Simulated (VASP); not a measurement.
Output of a VASP run:

### OUTCAR
```
 ion  position               nearest neighbor table
   1  0.000  0.000  0.000-   4 2.11   4 2.11   4 2.11   3 2.11   3 2.11   3 2.11
   2  0.500  0.500  0.500-   3 2.11   3 2.11   3 2.11   4 2.11   4 2.11   4 2.11
   3  0.250  0.250  0.250-   1 2.11   1 2.11   1 2.11   2 2.11   2 2.11   2 2.11
   4  0.750  0.750  0.750-   2 2.11   2 2.11   2 2.11   1 2.11   1 2.11   1 2.11
  LATTYP: Found a trigonal (rhomboedric) cell.
 ALAT       =     5.6590302685
 COS(alpha) =     0.8772709645
 Subroutine PRICEL returns following result:
  LATTYP: Found a trigonal (rhomboedric) cell.
 ALAT       =     3.1577415152
 COS(alpha) =     0.6058348704
 Subroutine GETGRP returns: Found 12 space group operations
The static configuration has the point symmetry D_3d.
The dynamic configuration has the point symmetry D_3d.
The overall configuration has the point symmetry D_3d.
 Subroutine INISYM returns: Found 12 space group operations
 Subroutine IBZKPT returns following result:
 Found    146 irreducible k-points:

 Following reciprocal coordinates:
            Coordinates               Weight
  0.000000  0.000000  0.000000      1.000000
  0.090909 -0.000000 -0.000000      6.000000
  0.181818 -0.000000 -0.000000      6.000000
  0.272727 -0.000000  0.000000      6.000000
  0.363636 -0.000000 -0.000000      6.000000
  0.454545  0.000000  0.000000      6.000000
  0.090909  0.090909 -0.000000      6.000000
  0.181818  0.090909 -0.000000     12.000000
  0.272727  0.090909  0.000000     12.000000
  0.363636  0.090909 -0.000000     12.000000
  0.454545  0.090909 -0.000000     12.000000
 -0.454545  0.090909  0.000000     12.000000
 -0.363636  0.090909  0.000000     12.000000
 -0.272727  0.090909 -0.000000     12.000000
 -0.181818  0.090909 -0.000000     12.000000
 -0.090909  0.090909  0.000000      6.000000
  0.181818  0.181818 -0.000000      6.000000
  0.272727  0.181818 -0.000000     12.000000
  0.363636  0.181818 -0.000000     12.000000
  0.454545  0.181818  0.000000     12.000000
 -0.454545  0.181818 -0.000000     12.000000
 -0.363636  0.181818  0.000000     12.000000
 -0.272727  0.181818  0.000000     12.000000
 -0.181818  0.181818  0.000000      6.000000
  0.272727  0.272727 -0.000000      6.000000
  0.363636  0.272727 -0.000000     12.000000
  0.454545  0.272727 -0.000000     12.000000
 -0.454545  0.272727  0.000000     12.000000
 -0.363636  0.272727  0.000000     12.000000
 -0.272727  0.272727  0.000000      6.000000
  0.363636  0.363636 -0.000000      6.000000
  0.454545  0.363636  0.000000     12.000000
 -0.454545  0.363636 -0.000000     12.000000
 -0.363636  0.363636  0.000000      6.000000
  0.454545  0.454545  0.000000      6.000000
 -0.454545  0.454545  0.000000      6.000000
  0.090909  0.090909  0.090909      2.000000
  0.181818  0.090909  0.090909      6.000000
  0.272727  0.090909  0.090909      6.000000
  0.363636  0.090909  0.090909      6.000000
   k-points           NKPTS =    146   k-points in BZ     NKDIM =    146   number of bands    NBANDS=     18
   number of dos      NEDOS =    301   number of ions     NIONS =      4
   total plane-waves  NPLWV =  74088
   dimension x,y,z NGX =    42 NGY =   42 NGZ =   42
   dimension x,y,z NGXF=    84 NGYF=   84 NGZF=   84
   ions per type =               2   2
   PREC   = accura    normal or accurate (medium, high low for compatibility)
   ISTART =      0    job   : 0-new  1-cont  2-samecut
   ICHARG =      2    charge: 1-file 2-atom 10-const
   ISPIN  =      2    spin polarized calculation?
   LNONCOLLINEAR =      F non collinear calculations
   LSORBIT =      F    spin-orbit coupling
   INIWAV =      1    electr: 0-lowe 1-rand  2-diag
   ENCUT  =  520.0 eV  38.22 Ry    6.18 a.u.  10.52 10.52 10.52*2*pi/ulx,y,z
   NELM   =    100;   NELMIN=  2; NELMDL= -5     # of ELM steps
   EDIFF  = 0.1E-05   stopping-criterion for ELM
   LREAL  =      F    real-space projection
   NLSPLINE    = F    spline interpolate recip. space projectors
...
```

OSZICAR:
```
       N       E                     dE             d eps       ncg     rms          rms(c)
DAV:   1     0.263114882385E+03    0.26311E+03   -0.14081E+04 10640   0.192E+03
DAV:   2     0.129394126561E+02   -0.25018E+03   -0.24150E+03 10572   0.408E+02
DAV:   3    -0.257777476910E+02   -0.38717E+02   -0.36935E+02 15564   0.168E+02
DAV:   4    -0.275892388485E+02   -0.18115E+01   -0.17646E+01 13966   0.364E+01
DAV:   5    -0.276324071107E+02   -0.43168E-01   -0.43056E-01 14928   0.505E+00    0.230E+01
DAV:   6    -0.235163630683E+02    0.41160E+01   -0.59652E+01 16366   0.108E+02    0.243E+01
DAV:   7    -0.223280294198E+02    0.11883E+01   -0.95453E+00 16178   0.687E+01    0.129E+01
DAV:   8    -0.224013237022E+02   -0.73294E-01   -0.12902E+00 11348   0.986E+00    0.777E+00
DAV:   9    -0.223556374573E+02    0.45686E-01   -0.23402E-01 17648   0.108E+01    0.156E+00
DAV:  10    -0.223573157131E+02   -0.16783E-02   -0.61566E-02 13972   0.553E+00    0.495E-01
DAV:  11    -0.223558503288E+02    0.14654E-02   -0.18738E-02 16150   0.227E+00    0.102E-01
DAV:  12    -0.223559512011E+02   -0.10087E-03   -0.13152E-03 10836   0.361E-01    0.720E-02
DAV:  13    -0.223559478646E+02    0.33365E-05   -0.26463E-04 14602   0.209E-01    0.254E-02
DAV:  14    -0.223559451666E+02    0.26980E-05   -0.87386E-06 11870   0.418E-02    0.137E-02
DAV:  15    -0.223559458236E+02   -0.65693E-06   -0.40874E-06  8032   0.269E-02
   1 F= -.22355946E+02 E0= -.22355392E+02  d E =-.223559E+02  mag=     0.0000
       N       E                     dE             d eps       ncg     rms          rms(c)
DAV:   1    -0.226164851008E+02   -0.26054E+00   -0.73501E+00 12588   0.389E+01    0.429E+00
DAV:   2    -0.223692437434E+02    0.24724E+00   -0.91060E-01 12110   0.943E+00    0.287E+00
DAV:   3    -0.223674445081E+02    0.17992E-02   -0.43398E-02 14260   0.411E+00    0.118E+00
DAV:   4    -0.223627631331E+02    0.46814E-02   -0.47158E-03 16324   0.766E-01    0.671E-01
DAV:   5    -0.223610322740E+02    0.17309E-02   -0.23124E-03 10856   0.738E-01    0.185E-01
DAV:   6    -0.223610288243E+02    0.34497E-05   -0.26458E-04 13934   0.431E-01    0.327E-02
DAV:   7    -0.223610331379E+02   -0.43136E-05   -0.66811E-05 15184   0.713E-02    0.199E-02
DAV:   8    -0.223610349359E+02   -0.17980E-05   -0.75947E-06 13954   0.427E-02    0.123E-02
DAV:   9    -0.223610358155E+02   -0.87960E-06   -0.12606E-06  5424   0.150E-02
   2 F= -.22361036E+02 E0= -.22360441E+02  d E =-.508999E-02  mag=     0.0000
       N       E                     dE             d eps       ncg     rms          rms(c)
DAV:   1    -0.224157444812E+02   -0.54710E-01   -0.13515E+00 12476   0.166E+01    0.187E+00
DAV:   2    -0.223694171063E+02    0.46327E-01   -0.17288E-01 12120   0.412E+00    0.122E+00
DAV:   3    -0.223690507181E+02    0.36639E-03   -0.84016E-03 14248   0.177E+00    0.487E-01
DAV:   4    -0.223681951415E+02    0.85558E-03   -0.85504E-04 16406   0.324E-01    0.272E-01
DAV:   5    -0.223678897224E+02    0.30542E-03   -0.43253E-04 10796   0.318E-01    0.827E-02
DAV:   6    -0.223678898521E+02   -0.12972E-06   -0.45235E-05 13782   0.177E-01    0.145E-02
DAV:   7    -0.223678921999E+02   -0.23478E-05   -0.11273E-05 13098   0.297E-02    0.910E-03
DAV:   8    -0.223678920754E+02    0.12447E-06   -0.83976E-07  5372   0.183E-02
   3 F= -.22367892E+02 E0= -.22367312E+02  d E =-.119463E-01  mag=     0.0000
```

OUTCAR:
```
------------------------ aborting loop because EDIFF is reached ----------------------------------------
  FORCE on cell =-STRESS in cart. coord.  units (eV):
  Direction    XX          YY          ZZ          XY          YZ          ZX
  --------------------------------------------------------------------------------------
  Total       -0.0025905     -0.0025905     -0.0025905     -0.0766443     -0.0766443     -0.0766443
  in kB       -0.1099776     -0.1099776     -0.1099776     -3.2538511     -3.2538511     -3.2538511
  external PRESSURE =      -0.1099776 kB  Pullay stress =       0.0000000 kB
  volume of cell :       37.74
      direct lattice vectors                 reciprocal lattice vectors
     4.486945233  2.490435182  2.490435182     0.369123003 -0.131751010 -0.131751010
     2.490435182  4.486945233  2.490435182    -0.131751010  0.369123003 -0.131751010
     2.490435182  2.490435182  4.486945233    -0.131751010 -0.131751010  0.369123003
 POSITION                                       TOTAL-FORCE (eV/Angst)
 -----------------------------------------------------------------------------------
      0.00000      0.00000      0.00000         0.000000     -0.000000      0.000000
      4.73391      4.73391      4.73391        -0.000000     -0.000000      0.000000
      2.36695      2.36695      2.36695        -0.000000      0.000000     -0.000000
      7.10086      7.10086      7.10086         0.000000      0.000000     -0.000000
 -----------------------------------------------------------------------------------
    total drift:                                0.000000     -0.000000     -0.000000
  FREE ENERGIE OF THE ION-ELECTRON SYSTEM (eV)
  ---------------------------------------------------
  free  energy   TOTEN  =       -22.3678920754 eV

  energy  without entropy=      -22.3661510758  energy(sigma->0) =      -22.36731174

 total charge

# of ion       s       p       d       tot
------------------------------------------
    1        0.306   0.391   6.171   6.868
    2        0.306   0.391   6.171   6.868
    3        1.561   3.430   0.000   4.990
    4        1.561   3.430   0.000   4.990
--------------------------------------------------
tot          3.734   7.641  12.342  23.716

 magnetization (x)

# of ion       s       p       d       tot
------------------------------------------
    1       -0.002  -0.009   3.351   3.340
    2        0.002   0.009  -3.351  -3.340
    3        0.000   0.000   0.000   0.000
    4        0.000   0.000   0.000   0.000
--------------------------------------------------
tot          0.000   0.000   0.000   0.000

 reached required accuracy - stopping structural energy minimisation
```
(Selected blocks of OUTCAR.)

POSCAR:
```
FeO
1
    4.4524030723     2.4698917448     2.4698917448
    2.4698917448     4.4524030723     2.4698917448
    2.4698917448     2.4698917448     4.4524030723
Fe O
2 2
Direct
  0.0000000000   0.0000000000   0.0000000000
  0.5000000000   0.5000000000   0.5000000000
  0.2500000000   0.2500000000   0.2500000000
  0.7500000000   0.7500000000   0.7500000000
```

Write an INCAR and KPOINTS that could have produced this output.

Several could match; the one computed here: the input of the run itself, optB86b-vdW, plane waves, VASP's PBE PAW potentials (set 64).

INCAR:
```
AGGAC  =  0.0
ALGO  =  Normal
EDIFF  =  1E-6
EDIFFG  =  -0.02
ENCUT  =  520
GGA  =  MK
IBRION  =  2
ISIF  =  3
ISMEAR  =  1
ISPIN  =  2
LASPH  =  .TRUE.
LCHARG  =  .FALSE.
LMAXMIX  =  4
LORBIT  =  10
LREAL  =  .FALSE.
LUSE_VDW  =  .TRUE.
LWAVE  =  .FALSE.
MAGMOM  =  4.0 -4.0 2*0.0
NELM  =  100
NSW  =  60
PARAM1  =  0.1234
PARAM2  =  1.0
PREC  =  Accurate
SIGMA  =  0.1
SYSTEM  =  FeO
```

**KPOINTS**
```
Automatic mesh
0
Gamma
11 11 11
0 0 0
```

POTCAR, in this order: Fe O (PBE.64 set). Program: vasp_std.

Energy and stress use the plane-wave basis of the starting cell.

The compound is FeO in the rock salt, AFM-II order structure. This run relaxes it. Symmetry was kept, so distortions that lower it aren't found. The start is the result of an earlier pass.
